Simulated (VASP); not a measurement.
# NbSeS in VASP: further runs

The runs below take NbSeS through single point, with PBE+D3(BJ).

Everything below comes from runs of VASP 6.6.1. Logs are shortened: lines on timing, memory, paths and dates and some standing lists are left out, and cuts for length are marked.

**1. The cell of the first run**

The cell holds a slab with vacuum, 6 atoms: a = 3.377 Å, b = 3.377 Å, c = 23.985 Å, α = 90.00°, β = 90.00°, γ = 120.00°.

The cell was built by a generator and needn't be a form met in nature.

**2. Single point, PBE+D3(BJ) (upper layer slid by (0/6, 1/6) of the cell)**

Input file INCAR:

```
SYSTEM = NbSeS
PREC = Accurate
ENCUT = 520
EDIFF = 1E-6
ISMEAR = 0
SIGMA = 0.1
LREAL = .FALSE.
LASPH = .TRUE.
NELM = 60
ALGO = Fast
ISIF = 2
LWAVE = .FALSE.
LCHARG = .FALSE.
LDIPOL = .TRUE.
IDIPOL = 3
DIPOL = 0.5 0.5 0.397
GGA = PE
IVDW = 12
NBANDS = 34
```

Input file KPOINTS:

```
Automatic mesh
0
G
  12 12 1
  0 0 0
```

Input file POSCAR:

```
NbSeS
1.0
    3.3773691823      0.0000000000      0.0000000000
   -1.6886845911      2.9248875098      0.0000000000
    0.0000000000      0.0000000000     23.9854218365
Nb S Se
2 2 2
Direct
    0.0000000000      0.0000000000      0.2599462317
    0.6666666667      1.5000000000      0.5402294372
    0.3333333333      0.6666666667      0.3228090367
    0.3333333333      0.8333333333      0.6030922422
    0.3333333333      0.6666666667      0.1876139611
    0.3333333333      0.8333333333      0.4678971667
```

Potentials or basis: VASP PAW PBE potentials, release 64 (Nb_sv, S, Se).

Command:

```bash
> cat potpaw_PBE.64/Nb_sv/POTCAR potpaw_PBE.64/S/POTCAR potpaw_PBE.64/Se/POTCAR > POTCAR
> mpirun -np 1 vasp_std > vasp.out
```

OUTCAR:

```text
SYSTEM = NbSeS
   PREC = Accurate
   ENCUT = 520
   EDIFF = 1E-6
   ISMEAR = 0
   LREAL = .FALSE.
   LASPH = .TRUE.
   NELM = 60
   ISIF = 2
   GGA = PE
   IVDW = 12
 IVDW          = 12

 ion  position               nearest neighbor table
   1  0.000  0.000  0.260-   3 2.46   3 2.46   3 2.46   5 2.61   5 2.61   5 2.61
   2  0.667  0.500  0.540-   4 2.46   4 2.46   4 2.46   6 2.61   6 2.61   6 2.61
   3  0.333  0.667  0.323-   1 2.46   1 2.46   1 2.46
   4  0.333  0.833  0.603-   2 2.46   2 2.46   2 2.46
   5  0.333  0.667  0.188-   1 2.61   1 2.61   1 2.61
   6  0.333  0.833  0.468-   2 2.61   2 2.61   2 2.61

  LATTYP: Found a hexagonal cell.
 ALAT       =     3.3773691823
 C/A-ratio  =     7.1018063297

  Lattice vectors:

 A1 = (   3.3773691823,   0.0000000000,   0.0000000000)
 A2 = (  -1.6886845911,   2.9248875098,   0.0000000000)
 A3 = (   0.0000000000,   0.0000000000,  23.9854218365)

Analysis of symmetry for initial positions (statically):
=====================================================================
 Subroutine PRICEL returns:
 Original cell was already a primitive cell.

 Routine SETGRP: Setting up the symmetry group for a
 hexagonal supercell.

 Subroutine GETGRP returns: Found  1 space group operations
 (whereof  1 operations were pure point group operations)
 out of a pool of 24 trial point group operations.

The static configuration has the point symmetry C_1 .

Analysis of symmetry for dynamics (positions and initial velocities):
=====================================================================
 Subroutine PRICEL returns:
 Original cell was already a primitive cell.

 Routine SETGRP: Setting up the symmetry group for a
 hexagonal supercell.

 Subroutine GETGRP returns: Found  1 space group operations
 (whereof  1 operations were pure point group operations)
 out of a pool of 24 trial point group operations.

The dynamic configuration has the point symmetry C_1 .

 Subroutine INISYM returns: Found  1 space group operations
 (whereof  1 operations are pure point group operations),
 and found     1 'primitive' translations

----------------------------------------------------------------------------------------

                                     Primitive cell

  volume of cell :     236.9382

  direct lattice vectors                    reciprocal lattice vectors
     3.377369182  0.000000000  0.000000000     0.296088448  0.170946745  0.000000000
    -1.688684591  2.924887510  0.000000000     0.000000000  0.341893490  0.000000000
     0.000000000  0.000000000 23.985421836     0.000000000  0.000000000  0.041691991

  length of vectors
     3.377369182  3.377369182 23.985421836     0.341893490  0.341893490  0.041691991

  position of ions in fractional coordinates (direct lattice)
     0.000000000  0.000000000  0.259946232
     0.666666667  0.500000000  0.540229437
     0.333333333  0.666666667  0.322809037
     0.333333333  0.833333333  0.603092242
     0.333333333  0.666666667  0.187613961
     0.333333333  0.833333333  0.467897167

  ion indices of the primitive-cell ions
   primitive index   ion index
                 1           1
                 2           2
                 3           3
                 4           4
                 5           5
                 6           6

----------------------------------------------------------------------------------------

 KPOINTS: Automatic mesh

Automatic generation of k-mesh.
 Grid dimensions read from file:
 generate k-points for:   12   12    1

 Generating k-lattice:

  Cartesian coordinates                     Fractional coordinates (reciprocal lattice)
     0.024674037  0.014245562  0.000000000     0.083333333  0.000000000  0.000000000
     0.000000000  0.028491124  0.000000000     0.000000000  0.083333333  0.000000000
     0.000000000  0.000000000  0.041691991     0.000000000  0.000000000  1.000000000

  Length of vectors
     0.028491124  0.028491124  0.041691991

  Shift w.r.t. Gamma in fractional coordinates (k-lattice)
     0.000000000  0.000000000  0.000000000

 Subroutine IBZKPT returns following result:
 ===========================================

 Found     74 irreducible k-points:

 Following reciprocal coordinates:
            Coordinates               Weight
  0.000000  0.000000  0.000000      1.000000
  0.083333  0.000000  0.000000      2.000000
  0.000000  0.083333  0.000000      2.000000
 -0.083333  0.083333  0.000000      2.000000
  0.166667 -0.000000  0.000000      2.000000
  0.000000  0.166667  0.000000      2.000000
[... 16 lines left out ...]
  0.166667  0.083333  0.000000      2.000000
 -0.083333  0.250000  0.000000      2.000000
 [... further k-points ...]
   k-points           NKPTS =     74   k-points in BZ     NKDIM =     74   number of bands    NBANDS=     34
   number of dos      NEDOS =    301   number of ions     NIONS =      6
   total plane-waves  NPLWV = 141120
   dimension x,y,z NGX =    28 NGY =   28 NGZ =  180
   dimension x,y,z NGXF=    56 NGYF=   56 NGZF=  360
   ions per type =               2   2   2
   NGX,Y,Z   is equivalent  to a cutoff of  13.78, 13.78, 12.48 a.u.
   NGXF,Y,Z  is equivalent  to a cutoff of  27.57, 27.57, 24.95 a.u.
 SYSTEM =  NbSeS
   PREC   = accura    normal or accurate (medium, high low for compatibility)
   ISTART =      0    job   : 0-new  1-cont  2-samecut
   ICHARG =      2    charge: 1-file 2-atom 10-const
   ISPIN  =      1    spin polarized calculation?
   LNONCOLLINEAR =      F non collinear calculations
   LSORBIT =      F    spin-orbit coupling
   LASPH  =      T    aspherical Exc in radial PAW
   ENCUT  =  520.0 eV  38.22 Ry    6.18 a.u.   6.28  6.28 44.60*2*pi/ulx,y,z
   NELM   =     60;   NELMIN=  2; NELMDL= -5     # of ELM steps
   EDIFF  = 0.1E-05   stopping-criterion for ELM
   LREAL  =      F    real-space projection
[... 7 lines left out ...]
   TEBEG  =    0.0;   TEEND  =   0.0 temperature during run
   PSTRESS=    0.0 pullay stress
   NELECT =      50.0000    total number of electrons
   NUPDOWN=      -1.0000    fix difference up-down
   EMIN   =  10.00;   EMAX   =-10.00  energy-range for DOS
   EFERMI =   0.00;   METHOD = LEGACY
   ISMEAR =     0;   SIGMA  =   0.10  broadening in eV -4-tet -1-fermi 0-gaus
   EFERMI_NEDOS =   21; number of points for ismear=-14 and -15
   IALGO  =     68    algorithm
   IMIX   =      4    mixing-type and parameters
     AMIX     =   0.40;   BMIX     =  1.00
     AMIX_MAG =   1.60;   BMIX_MAG =  1.00
  volume/ion in A,a.u.               =      39.49       266.49
  Fermi-wavevector in a.u.,A,eV,Ry     =   0.974660  1.841840 12.925019  0.949962
  Thomas-Fermi vector in A             =   2.105137
   LORBIT       =      0    0 simple, 1 ext, 2 COOP (PROOUT), +10 PAW based schemes
   GGA     = PE    functional components
   LHFCALC =     F    Hartree Fock is set to
   AEXX    =    0.0000 exact exchange contribution
   IVDW    =    12    specifies the selected vdW correction
   LEPSILON=     F    determine dielectric tensor
   LRPA    =     F    only Hartree local field effects (RPA)
 non-spin polarized calculation
 RMM-DIIS sequential band-by-band and
 Gauss-broadening in eV      SIGMA  =   0.10
  energy-cutoff  :      520.00
  volume of cell :      236.94
 maximum number of plane-waves:      6425
 NGX is ok and might be reduce to    28
   NGX = 13   NGY = 13   NGZ = 89

 dipolmoment           0.000000      0.000000     -0.025170 electrons x Angstroem

 number of electron      50.0000001 magnetization

 dipolmoment           0.000000      0.000000      0.011537 electrons x Angstroem

 Free energy of the ion-electron system (eV)
  ---------------------------------------------------
  ext. energy  EPLUGINS =         0.00000000
  ---------------------------------------------------
  free energy    TOTEN  =       -41.43061376 eV

  energy without entropy =      -41.40085028  energy(sigma->0) =      -41.41573202

 E-fermi :   0.3592     XC(G=0):  -5.8843

 val. band max:        0.3397277640   @ k =  -0.0833   0.5000   0.0000
 cond. band min:       0.3621132248   @ k =   0.2500  -0.0000   0.0000
 fundamental gap:      0.0223854608
 Fermi energy:         0.3591802431

 k-point     1 :       0.0000    0.0000    0.0000
  band No.  band energies     occupation
      1     -54.6152      2.00000
      2     -54.6076      2.00000
      3     -30.7117      2.00000
      4     -30.7008      2.00000
      5     -30.5542      2.00000
      6     -30.5538      2.00000
[... 26 lines left out ...]
     33       3.5937      0.00000
     34       3.6070      0.00000

 k-point     2 :       0.0833    0.0000    0.0000
  band No.  band energies     occupation
      1     -54.6132      2.00000
      2     -54.6055      2.00000
      3     -30.7069      2.00000
      4     -30.6960      2.00000
      5     -30.5767      2.00000
      6     -30.5714      2.00000
[... 26 lines left out ...]
     33       3.5519      0.00000
     34       3.5710      0.00000

 k-point     3 :       0.0000    0.0833    0.0000
  band No.  band energies     occupation
      1     -54.6132      2.00000
      2     -54.6055      2.00000
      3     -30.7069      2.00000
      4     -30.6960      2.00000
      5     -30.5764      2.00000
      6     -30.5716      2.00000
[... 26 lines left out ...]
     33       3.5529      0.00000
     34       3.5763      0.00000
[... 704 lines left out ...]
 k-point    23 :       0.1667    0.0833    0.0000
  band No.  band energies     occupation
      1     -54.6030      2.00000
      2     -54.5953      2.00000
      3     -30.6883      2.00000
      4     -30.6827      2.00000
      5     -30.6806      2.00000
      6     -30.6704      2.00000
[... 26 lines left out ...]
     33       4.3494      0.00000
     34       4.3717      0.00000

 k-point    24 :      -0.0833    0.2500    0.0000
  band No.  band energies     occupation
      1     -54.6030      2.00000
      2     -54.5953      2.00000
      3     -30.6883      2.00000
      4     -30.6825      2.00000
      5     -30.6805      2.00000
      6     -30.6704      2.00000
[... 26 lines left out ...]
     33       4.3453      0.00000
     34       4.3729      0.00000

 [... further k-points ...]

------------------------ aborting loop because EDIFF is reached ----------------------------------------

 vacuum level on the upper side and lower side of the slab       (xc-potential included)         0.022        -0.183

 Edisp (eV)   -2.17806

 E8    (eV) :    -0.9575

  FORCE on cell =-STRESS in cart. coord.  units (eV):
  Direction    XX          YY          ZZ          XY          YZ          ZX
  --------------------------------------------------------------------------------------
  -------------------------------------------------------------------------------------
  Total      -0.47559    -0.41567    -0.57122     0.00824     0.05433    -0.01764
  in kB      -3.21596    -2.81075    -3.86262     0.05571     0.36739    -0.11927
  external pressure =       -3.30 kB  Pullay stress =        0.00 kB

 VOLUME and BASIS-vectors are now :
 -----------------------------------------------------------------------------
  energy-cutoff  :      520.00
  volume of cell :      236.94
      direct lattice vectors                 reciprocal lattice vectors
     3.377369182  0.000000000  0.000000000     0.296088448  0.170946745  0.000000000
    -1.688684591  2.924887510  0.000000000     0.000000000  0.341893490  0.000000000
     0.000000000  0.000000000 23.985421836     0.000000000  0.000000000  0.041691991

 POSITION                                       TOTAL-FORCE (eV/Angst)
 -----------------------------------------------------------------------------------
      0.00000      0.00000      6.23492        -0.009381      0.011924      0.116269
      1.40724      1.46244     12.95763         0.000639      0.002800     -0.078409
     -0.00000      1.94993      7.74271         0.020763     -0.033463     -0.016323
     -0.28145      2.43741     14.46542         0.000920     -0.000015      0.005674
     -0.00000      1.94993      4.50000        -0.000576      0.001026     -0.020130
     -0.28145      2.43741     11.22271        -0.012366      0.017728     -0.007082
 -----------------------------------------------------------------------------------
    total drift:                                0.000110      0.000095     -0.000136

  FREE ENERGIE OF THE ION-ELECTRON SYSTEM (eV)
  ---------------------------------------------------
  free  energy   TOTEN  =       -43.6086710038 eV

  energy  without entropy=      -43.5789075244  energy(sigma->0) =      -43.59378926

 vacuum level on the upper side and lower side of the slab         6.160         5.948
```

It took 29 min on 1 thread of Intel Xeon Platinum 8488C (Sapphire Rapids), shared host; peak memory 0.73 GiB.

What came out:

```yaml
Free_energy: -43.6087 eV
Largest_force: 0.117 eV/Å
Band_gap_on_the_k_mesh: none (metal or under the smearing width)
Dispersion_energy_per_atom: -0.363 eV
```

Forces on the atoms (eV/Å):
```
Nb  -0.009  0.012  0.116
Nb   0.001  0.003 -0.078
S    0.021 -0.033 -0.016
S    0.001  0.000  0.006
Se  -0.001  0.001 -0.020
Se  -0.012  0.018 -0.007
```

**3. Single point, PBE+D3(BJ) (upper layer slid by (2/6, 4/6) of the cell)**

Input file INCAR:

```
PREC = Accurate ; ENCUT = 520
EDIFF = 1E-6 ; ISMEAR = 0
SIGMA = 0.1 ; LREAL = False
LASPH = True ; NELM = 80
ALGO = Fast ; ISIF = 2
LWAVE = False ; LCHARG = True
LDIPOL = True ; IDIPOL = 3
DIPOL = 0.5 0.5 0.397 ; GGA = PE
IVDW = 12 ; LELF = True
LVHAR = True ; LVACPOTAV = True
NBANDS = 34
```

Input file KPOINTS:

```
regular mesh
0
Gamma
  12 12 1
```

Input file POSCAR:

```
NbSeS
1.0
    3.3773691823      0.0000000000      0.0000000000
   -1.6886845911      2.9248875098      0.0000000000
    0.0000000000      0.0000000000     23.9854218365
Nb S Se
2 2 2
Direct
    0.0000000000      0.0000000000      0.2599462317
    1.0000000000      2.0000000000      0.5402294372
    0.3333333333      0.6666666667      0.3228090367
    0.6666666667      1.3333333333      0.6030922422
    0.3333333333      0.6666666667      0.1876139611
    0.6666666667      1.3333333333      0.4678971667
```

Potentials or basis: VASP PAW PBE potentials, release 64 (Nb_sv, S, Se).

Command:

```bash
> cat potpaw_PBE.64/Nb_sv/POTCAR potpaw_PBE.64/S/POTCAR potpaw_PBE.64/Se/POTCAR > POTCAR
> mpirun -np 1 vasp_std > vasp.out
```

Run time: 7.1 min. Hardware: 1 thread of Intel Xeon Platinum 8488C (Sapphire Rapids), shared host; peak memory 0.46 GiB.

Results (log left out):

```
Free energy                     : -43.6341 eV
Largest force                   : 0.104 eV/Å
Band gap on the k mesh          : none (metal or under the smearing width)
Dispersion energy per atom      : -0.363 eV
Work function of the upper face : 5.82 eV
Work function of the lower face : 5.60 eV
```

Forces in eV/Å, atoms in the order of the input:
```
Nb   0.000  0.000  0.104
Nb   0.000  0.000 -0.076
S    0.000  0.000  0.064
S    0.000  0.000  0.001
Se   0.000  0.000 -0.005
Se   0.000  0.000 -0.088
```

Levels at points of the mesh, in eV from the Fermi level:
```csv
k point,band 22,band 23,band 24,band 25,band 26,band 27
"(0.00, 0.00, 0.00)",-0.85,-0.84,-0.84,0.66,1.02,2.99
"(0.50, 0.00, 0.00)",-1.32,-0.80,-0.75,-0.22,-0.12,2.80
```
